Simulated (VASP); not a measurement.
# GdSi2 (P6/mmm) in VASP: single point with PBEsol

Aim: the single point of GdSi2 with PBEsol.

Program: VASP 6.6.1. These are calculated values, not measurements. Logs are shortened: lines on timing, memory, paths and dates and some standing lists are left out, and cuts for length are marked.

**1. The crystal as given**

Symmetry: P6/mmm, No. 191, hexagonal system. The conventional cell has a = 4.050 Å, b = 4.050 Å, c = 3.944 Å, α = 90.00°, β = 90.00°, γ = 120.00°. Around Gd (site symmetry 6/mmm) lie 12 Si at 3.06 Å. Si (site symmetry -6m2) has 3 Si at 2.34 Å as nearest neighbours.

The cell comes from a database or a generator and needn't be the stable form of this composition.

**2. Single point, PBEsol, collinear spin, typed start**

INCAR reads:

```
SYSTEM = GdSi2
PREC = Accurate
ENCUT = 520
EDIFF = 1E-7
ISMEAR = 0
SIGMA = 0.05
LREAL = .False.
LASPH = .True.
NELM = 150
ALGO = Normal
ISIF = 2
LWAVE = .False.
LCHARG = .False.
ISPIN = 2
MAGMOM = 7 0 0
LORBIT = 11
LMAXMIX = 6
GGA = PS
NBANDS = 24
```

KPOINTS reads:

```
Automatic mesh
0
Gamma
  10 10 8
  0 0 0
```

POSCAR reads:

```
GdSi2
1.0
    4.0499656025      0.0000000000      0.0000000000
   -2.0249828012      3.5073730962      0.0000000000
    0.0000000000      0.0000000000      3.9436665719
Gd Si
1 2
Direct
    0.0000000000      0.0000000000      0.0000000000
    0.3333333333      0.6666666667      0.5000000000
    0.6666666667      0.3333333333      0.5000000000
```

Potentials or basis: VASP PAW PBE potentials, release 64 (Gd, Si).

Started as:

```sh
$ cat potpaw_PBE.64/Gd/POTCAR potpaw_PBE.64/Si/POTCAR > POTCAR
$ mpirun -np 1 vasp_std > vasp.out
```

OUTCAR:

```text
SYSTEM = GdSi2
   PREC = Accurate
   ENCUT = 520
   EDIFF = 1E-7
   ISMEAR = 0
   LREAL = .False.
   LASPH = .True.
   NELM = 150
   ISIF = 2
   ISPIN = 2
   LORBIT = 11
   GGA = PS

 ion  position               nearest neighbor table
   1  0.000  0.000  0.000-   2 3.06   3 3.06   2 3.06   3 3.06   2 3.06   2 3.06   3 3.06   3 3.06
                             3 3.06   3 3.06   2 3.06   2 3.06
   2  0.333  0.667  0.500-   3 2.34   3 2.34   3 2.34   1 3.06   1 3.06   1 3.06   1 3.06   1 3.06
                             1 3.06
   3  0.667  0.333  0.500-   2 2.34   2 2.34   2 2.34   1 3.06   1 3.06   1 3.06   1 3.06   1 3.06
                             1 3.06

  LATTYP: Found a hexagonal cell.
 ALAT       =     4.0499656025
 C/A-ratio  =     0.9737531029

  Lattice vectors:

 A1 = (   4.0499656025,   0.0000000000,   0.0000000000)
 A2 = (  -2.0249828012,   3.5073730962,   0.0000000000)
 A3 = (   0.0000000000,   0.0000000000,   3.9436665719)

Analysis of symmetry for initial positions (statically):
=====================================================================
 Subroutine PRICEL returns:
 Original cell was already a primitive cell.

 Routine SETGRP: Setting up the symmetry group for a
 hexagonal supercell.

 Subroutine GETGRP returns: Found 24 space group operations
 (whereof 24 operations were pure point group operations)
 out of a pool of 24 trial point group operations.

The static configuration has the point symmetry D_6h.

Analysis of symmetry for dynamics (positions and initial velocities):
=====================================================================
 Subroutine PRICEL returns:
 Original cell was already a primitive cell.

 Routine SETGRP: Setting up the symmetry group for a
 hexagonal supercell.

 Subroutine GETGRP returns: Found 24 space group operations
 (whereof 24 operations were pure point group operations)
 out of a pool of 24 trial point group operations.

The dynamic configuration has the point symmetry D_6h.

Analysis of structural, dynamic, and magnetic symmetry:
=====================================================================
 Subroutine PRICEL returns:
 Original cell was already a primitive cell.

 Routine SETGRP: Setting up the symmetry group for a
 hexagonal supercell.

 Subroutine GETGRP returns: Found 24 space group operations
 (whereof 24 operations were pure point group operations)
 out of a pool of 24 trial point group operations.

The overall configuration has the point symmetry D_6h.

 Subroutine INISYM returns: Found 24 space group operations
 (whereof 24 operations are pure point group operations),
 and found     1 'primitive' translations

----------------------------------------------------------------------------------------

                                     Primitive cell

  volume of cell :      56.0188

  direct lattice vectors                    reciprocal lattice vectors
     4.049965603  0.000000000  0.000000000     0.246915677  0.142556833  0.000000000
    -2.024982801  3.507373096  0.000000000     0.000000000  0.285113666  0.000000000
     0.000000000  0.000000000  3.943666572     0.000000000  0.000000000  0.253571133

  length of vectors
     4.049965603  4.049965602  3.943666572     0.285113666  0.285113666  0.253571133

  position of ions in fractional coordinates (direct lattice)
     0.000000000  0.000000000  0.000000000
     0.333333333  0.666666667  0.500000000
     0.666666667  0.333333333  0.500000000

  ion indices of the primitive-cell ions
   primitive index   ion index
                 1           1
                 2           2
                 3           3

----------------------------------------------------------------------------------------

 KPOINTS: Automatic mesh

Automatic generation of k-mesh.
 Grid dimensions read from file:
 generate k-points for:   10   10    8

 Generating k-lattice:

  Cartesian coordinates                     Fractional coordinates (reciprocal lattice)
     0.024691568  0.014255683  0.000000000     0.100000000  0.000000000  0.000000000
     0.000000000  0.028511367  0.000000000     0.000000000  0.100000000  0.000000000
     0.000000000  0.000000000  0.031696392     0.000000000  0.000000000  0.125000000

  Length of vectors
     0.028511367  0.028511367  0.031696392

  Shift w.r.t. Gamma in fractional coordinates (k-lattice)
     0.000000000  0.000000000  0.000000000

 Subroutine IBZKPT returns following result:
 ===========================================

 Found     70 irreducible k-points:

 Following reciprocal coordinates:
            Coordinates               Weight
  0.000000  0.000000  0.000000      1.000000
  0.100000  0.000000  0.000000      6.000000
  0.200000  0.000000  0.000000      6.000000
  0.300000  0.000000  0.000000      6.000000
  0.400000  0.000000  0.000000      6.000000
  0.500000 -0.000000  0.000000      3.000000
[... 16 lines left out ...]
  0.300000  0.100000  0.125000     24.000000
  0.400000  0.100000  0.125000     24.000000
 [... further k-points ...]
   k-points           NKPTS =     70   k-points in BZ     NKDIM =     70   number of bands    NBANDS=     24
   number of dos      NEDOS =    301   number of ions     NIONS =      3
   total plane-waves  NPLWV =  27000
   dimension x,y,z NGX =    30 NGY =   30 NGZ =   30
   dimension x,y,z NGXF=    60 NGYF=   60 NGZF=   60
   ions per type =               1   2
   NGX,Y,Z   is equivalent  to a cutoff of  12.31, 12.31, 12.65 a.u.
   NGXF,Y,Z  is equivalent  to a cutoff of  24.63, 24.63, 25.29 a.u.
 SYSTEM =  GdSi2
   PREC   = accura    normal or accurate (medium, high low for compatibility)
   ISTART =      0    job   : 0-new  1-cont  2-samecut
   ICHARG =      2    charge: 1-file 2-atom 10-const
   ISPIN  =      2    spin polarized calculation?
   LNONCOLLINEAR =      F non collinear calculations
   LSORBIT =      F    spin-orbit coupling
   LASPH  =      T    aspherical Exc in radial PAW
   ENCUT  =  520.0 eV  38.22 Ry    6.18 a.u.   7.53  7.53  7.33*2*pi/ulx,y,z
   NELM   =    150;   NELMIN=  2; NELMDL= -5     # of ELM steps
   EDIFF  = 0.1E-06   stopping-criterion for ELM
   LREAL  =      F    real-space projection
   EDIFFG = 0.1E-05   stopping-criterion for IOM
   NSW    =      0    number of steps for IOM
   IBRION =     -1    ionic relax: 0-MD 1-quasi-New 2-CG
   NFREE  =      0    steps in history (QN), initial steepest desc. (CG)
   ISIF   =      2    stress and relaxation
   ISYM   =      2    0-nonsym 1-usesym 2-fastsym
   POTIM  = 0.5000    time-step for ionic-motion
   TEBEG  =    0.0;   TEEND  =   0.0 temperature during run
   PSTRESS=    0.0 pullay stress
   NELECT =      26.0000    total number of electrons
   NUPDOWN=      -1.0000    fix difference up-down
   EMIN   =  10.00;   EMAX   =-10.00  energy-range for DOS
   EFERMI =   0.00;   METHOD = LEGACY
   ISMEAR =     0;   SIGMA  =   0.05  broadening in eV -4-tet -1-fermi 0-gaus
   EFERMI_NEDOS =   21; number of points for ismear=-14 and -15
   IALGO  =     38    algorithm
   IMIX   =      4    mixing-type and parameters
     AMIX     =   0.40;   BMIX     =  1.00
     AMIX_MAG =   1.60;   BMIX_MAG =  1.00
  volume/ion in A,a.u.               =      18.67       126.01
  Fermi-wavevector in a.u.,A,eV,Ry     =   1.267520  2.395265 21.859211  1.606607
  Thomas-Fermi vector in A             =   2.400663
   LORBIT       =     11    0 simple, 1 ext, 2 COOP (PROOUT), +10 PAW based schemes
   GGA     = PS    functional components
   LHFCALC =     F    Hartree Fock is set to
   AEXX    =    0.0000 exact exchange contribution
   IVDW    =     0    specifies the selected vdW correction
   LEPSILON=     F    determine dielectric tensor
   LRPA    =     F    only Hartree local field effects (RPA)
 spin polarized calculation
 Gauss-broadening in eV      SIGMA  =   0.05
  energy-cutoff  :      520.00
  volume of cell :       56.02
 maximum number of plane-waves:      1539
   NGX = 15   NGY = 15   NGZ = 15

 number of electron      25.9999994 magnetization       6.5583374

 Free energy of the ion-electron system (eV)
  ---------------------------------------------------
  ext. energy  EPLUGINS =         0.00000000
  ---------------------------------------------------
  free energy    TOTEN  =       -25.51525410 eV

  energy without entropy =      -25.51349728  energy(sigma->0) =      -25.51437569

 E-fermi :   6.9546     XC(G=0): -11.1024

 val. band max:        6.9468042104   @ k =   0.1000   0.1000   0.5000
 cond. band min:       6.9569489490   @ k =   0.1000   0.1000   0.3750
 fundamental gap:      0.0101447386
 Fermi energy:         6.9546149421

 spin component 1

 k-point     1 :       0.0000    0.0000    0.0000
  band No.  band energies     occupation
      1     -37.6947      1.00000
      2     -15.1511      1.00000
      3     -15.0928      1.00000
      4     -15.0928      1.00000
      5      -5.1385      1.00000
      6       2.7473      1.00000
[... 637 lines left out ...]
     23      13.3879      0.00000
     24      14.6632      0.00000

 [... further k-points ...]

 spin component 2

 k-point     1 :       0.0000    0.0000    0.0000
  band No.  band energies     occupation
      1     -34.6626      1.00000
      2     -13.0326      1.00000
      3     -12.9509      1.00000
      4     -12.9509      1.00000
      5      -5.2022      1.00000
      6       3.5144      1.00000
[... 637 lines left out ...]
     23      13.7568      0.00000
     24      15.1745      0.00000

 [... further k-points ...]

------------------------ aborting loop because EDIFF is reached ----------------------------------------

  FORCE on cell =-STRESS in cart. coord.  units (eV):
  Direction    XX          YY          ZZ          XY          YZ          ZX
  --------------------------------------------------------------------------------------
  -------------------------------------------------------------------------------------
  Total        0.0161259      0.0161259      0.0077969      0.0000000     -0.0000000     -0.0000000
  in kB        0.4612135      0.4612135      0.2229979      0.0000000     -0.0000000     -0.0000000
  external PRESSURE =       0.3818083 kB  Pullay stress =       0.0000000 kB

 VOLUME and BASIS-vectors are now :
 -----------------------------------------------------------------------------
  energy-cutoff  :      520.00
  volume of cell :       56.02
      direct lattice vectors                 reciprocal lattice vectors
     4.049965603  0.000000000  0.000000000     0.246915677  0.142556833  0.000000000
    -2.024982801  3.507373096  0.000000000     0.000000000  0.285113666  0.000000000
     0.000000000  0.000000000  3.943666572     0.000000000  0.000000000  0.253571133

 POSITION                                       TOTAL-FORCE (eV/Angst)
 -----------------------------------------------------------------------------------
      0.00000      0.00000      0.00000        -0.000000      0.000000      0.000000
     -0.00000      2.33825      1.97183         0.000000      0.000000     -0.000000
      2.02498      1.16912      1.97183        -0.000000     -0.000000      0.000000
 -----------------------------------------------------------------------------------
    total drift:                                0.000000     -0.000000      0.000000

  FREE ENERGIE OF THE ION-ELECTRON SYSTEM (eV)
  ---------------------------------------------------
  free  energy   TOTEN  =       -25.5152540977 eV

  energy  without entropy=      -25.5134972775  energy(sigma->0) =      -25.51437569

 total charge

# of ion       s       p       d       f       tot
--------------------------------------------------
    1        2.017   5.583   0.605   7.053  15.259
    2        0.754   0.925   0.000   0.000   1.678
    3        0.754   0.925   0.000   0.000   1.678
--------------------------------------------------
tot          3.525   7.432   0.605   7.053  18.615

 magnetization (x)

# of ion       s       p       d       f       tot
--------------------------------------------------
    1       -0.007  -0.075   0.046   6.703   6.667
    2       -0.019  -0.038   0.000   0.000  -0.057
    3       -0.019  -0.038   0.000   0.000  -0.057
--------------------------------------------------
tot         -0.046  -0.151   0.046   6.703   6.553
```

Wall time 5.6 min (1 thread of Intel Xeon Platinum 8559C (Emerald Rapids), shared host); peak memory 0.31 GiB.

What came out:

```yaml
Free_energy: -25.5153 eV
Pressure: 0.0 GPa
Band_gap_on_the_k_mesh: none (metal or under the smearing width)
Net_moment: 6.56 μB per cell
Site_moments: Gd +6.67; Si -0.06 μB
Valence_electrons_inside_the_program's_atomic_spheres: Gd 15.26; Si 1.68
```

Levels at points of the mesh, in eV from the Fermi level:
Spin up:
```
           k point  band 13  band 14  band 15  band 16  band 17  band 18  band 19  band 20
(0.00, 0.00, 0.00)    -3.44    -3.44    -1.69    -1.55    -0.78     1.48     1.48     2.71
(0.50, 0.00, 0.00)    -4.05    -3.33    -2.70    -2.44     1.37     1.61     2.87     3.12
(0.00, 0.00, 0.50)    -4.05    -2.15    -2.15    -1.22    -1.22     0.13     0.53     0.53
(0.50, 0.00, 0.50)    -4.07    -4.03    -3.40    -2.81     0.11     3.71     3.93     4.43
```
Spin down:
| k point | band 6 | band 7 | band 8 | band 9 | band 10 | band 11 | band 12 | band 13 | band 14 | band 15 |
| --- | --- | --- | --- | --- | --- | --- | --- | --- | --- | --- |
| (0.00, 0.00, 0.00) | -3.44 | -3.44 | -2.02 | -1.42 | -1.29 | 0.31 | 0.31 | 0.91 | 0.91 | 1.15 |
| (0.50, 0.00, 0.00) | -8.77 | -3.83 | -2.60 | -2.36 | 0.15 | 0.79 | 0.94 | 1.04 | 1.06 | 1.08 |
| (0.00, 0.00, 0.50) | -5.93 | -2.68 | -2.68 | -1.05 | -1.05 | -0.05 | 0.48 | 0.84 | 0.97 | 0.97 |
| (0.50, 0.00, 0.50) | -7.56 | -4.58 | -3.29 | -2.70 | -0.31 | 0.95 | 0.96 | 1.00 | 1.04 | 1.08 |

Caveat: the PAW data sets were made with another functional, which shifts forces and pressure a little; spin-orbit coupling is left out, which moves the levels of the heavy elements; without U or exact exchange the f levels are misplaced, which can shift volumes. The state reached can hang on the start; a lower one may exist.
